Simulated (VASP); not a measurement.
Output of a VASP run:

### OSZICAR
```
       N       E                     dE             d eps       ncg     rms          rms(c)
DAV:   1    -0.150077646684E+03   -0.15008E+03   -0.11055E-05  1278   0.270E-02    0.750E-03
DAV:   2    -0.150077645948E+03    0.73674E-06   -0.30859E-06   960   0.118E-02    0.318E-03
DAV:   3    -0.150077645775E+03    0.17272E-06   -0.12778E-06   776   0.743E-03    0.287E-03
DAV:   4    -0.150077645805E+03   -0.30552E-07   -0.39892E-07   576   0.316E-03
   1 F= -.15007765E+03 E0= -.15007765E+03  d E =-.266047E-14
```

File OUTCAR:
```
------------------------ aborting loop because EDIFF is reached ----------------------------------------
  FORCE on cell =-STRESS in cart. coord.  units (eV):
  Direction    XX          YY          ZZ          XY          YZ          ZX
  --------------------------------------------------------------------------------------
  Total       -9.3993089     -9.3993114     -1.8922236      0.0000000     -0.0000000      0.0000000
  in kB      -45.6343035    -45.6343156     -9.1868781      0.0000000     -0.0000000      0.0000000
  external PRESSURE =     -33.4851657 kB  Pullay stress =       0.0000000 kB
  volume of cell :      330.00
      direct lattice vectors                 reciprocal lattice vectors
     3.586721949  0.000000000  0.000000000     0.278806112  0.160968762  0.000000000
    -1.793360974  3.106192738  0.000000000     0.000000000  0.321937524  0.000000000
     0.000000000  0.000000000 29.620266860     0.000000000  0.000000000  0.033760668
 POSITION                                       TOTAL-FORCE (eV/Angst)
 -----------------------------------------------------------------------------------
      0.00000      0.00000      8.19455         0.000000      0.000000      0.023766
      1.79336      1.03540     11.12800        -0.000000      0.000000     -0.002873
     -0.00000      2.07080      9.71916        -0.000000      0.000000      0.000824
     -0.00000      2.07080     14.07797        -0.000000      0.000000      0.000432
      0.00000      0.00000     12.60285         0.000000      0.000000     -0.008002
      0.00000      0.00000     17.01742         0.000000      0.000000      0.008002
      1.79336      1.03540     15.54230         0.000000     -0.000000     -0.000432
      1.79336      1.03540     19.90111        -0.000000     -0.000000     -0.000824
     -0.00000      2.07080     18.49227         0.000000     -0.000000      0.002873
      0.00000      0.00000     21.42572         0.000000      0.000000     -0.023766
      1.79336      1.03540      8.98677         0.000000      0.000000      0.012225
     -0.00000      2.07080     11.86889         0.000000      0.000000     -0.011999
      0.00000      0.00000     14.81013         0.000000      0.000000      0.000000
      1.79336      1.03540     17.75138        -0.000000     -0.000000      0.011999
     -0.00000      2.07080     20.63350        -0.000000      0.000000     -0.012225
 -----------------------------------------------------------------------------------
    total drift:                                0.000000      0.000000      0.000000
  FREE ENERGIE OF THE ION-ELECTRON SYSTEM (eV)
  ---------------------------------------------------
  free  energy   TOTEN  =      -150.0776458055 eV

  energy  without entropy=     -150.0776458055  energy(sigma->0) =     -150.07764581

 total charge

# of ion       s       p       d       tot
------------------------------------------
    1        1.565   3.456   0.000   5.021
    2        1.572   3.558   0.000   5.130
    3        1.572   3.560   0.000   5.132
    4        1.571   3.554   0.000   5.125
    5        1.571   3.553   0.000   5.124
    6        1.571   3.553   0.000   5.124
    7        1.571   3.554   0.000   5.125
    8        1.572   3.560   0.000   5.132
    9        1.572   3.558   0.000   5.130
   10        1.565   3.456   0.000   5.021
   11        0.287   6.509   1.325   8.120
   12        0.294   6.577   1.370   8.241
   13        0.291   6.567   1.356   8.214
   14        0.294   6.577   1.370   8.241
   15        0.287   6.509   1.325   8.120
--------------------------------------------------
tot         17.155  68.101   6.745  92.001
```
(Selected blocks of OUTCAR.)

File POSCAR:
```
HfO2(111) slab
1
    3.5867219486     0.0000000000     0.0000000000
   -1.7933609743     3.1061927382     0.0000000000
    0.0000000000     0.0000000000    29.6202668601
O Hf
10 5
Direct
  1.0000000000   0.0000000000   0.2766534884
  0.6666670000   0.3333330000   0.3756886135
  0.3333330000   0.6666670000   0.3281252295
  0.3333330000   0.6666670000   0.4752815978
  1.0000000000   1.0000000000   0.4254804868
  1.0000000000   0.0000000000   0.5745195132
  0.6666670000   0.3333330000   0.5247184022
  0.6666670000   0.3333330000   0.6718747705
  0.3333330000   0.6666670000   0.6243113865
  1.0000000000   0.0000000000   0.7233465116
  0.6666670000   0.3333330000   0.3033992413
  0.3333330000   0.6666670000   0.4007017060
  1.0000000000   0.0000000000   0.5000000000
  0.6666670000   0.3333330000   0.5992982940
  0.3333330000   0.6666670000   0.6966007587
```

### Question
Write an INCAR and KPOINTS that could have produced this output.

### Answer
Several could match; the one computed here: the input of the run itself, PBE GGA, plane waves, VASP's PBE PAW potentials (set 64).

### KPOINTS
```
K-points
0
G
7 7 1
0 0 0
```

INCAR:
```
# general
SYSTEM  = HfO2(111) slab
PREC    = Normal
ENCUT   = 450
LREAL   = .FALSE.
LASPH   = .TRUE.

# electronic loop
EDIFF   = 1E-6
NELM    = 100
NELMIN  = 4
ALGO    = Normal
LMAXMIX = 6

# smearing
ISMEAR  = 0
SIGMA   = 0.05

# functional
GGA     = PE

# output
LWAVE   = .FALSE.
LCHARG  = .FALSE.
LORBIT  = 11
LVHAR   = .TRUE.

# other
LDIPOL  = .TRUE.
IDIPOL  = 3
DIPOL   = 0.5 0.5 0.5
```

POTCAR, in this order: O Hf_pv (PBE.64 set). Program: vasp_std. Read from the step before: WAVECAR.

At this cut-off the stress carries a Pulay error, which pulls relaxed volumes low.

The cell is a thin slab with vacuum, built from HfO2 (fluorite, the high-temperature cubic form, which is unstable at 0 K; the monoclinic form is the stable one): (111) face.
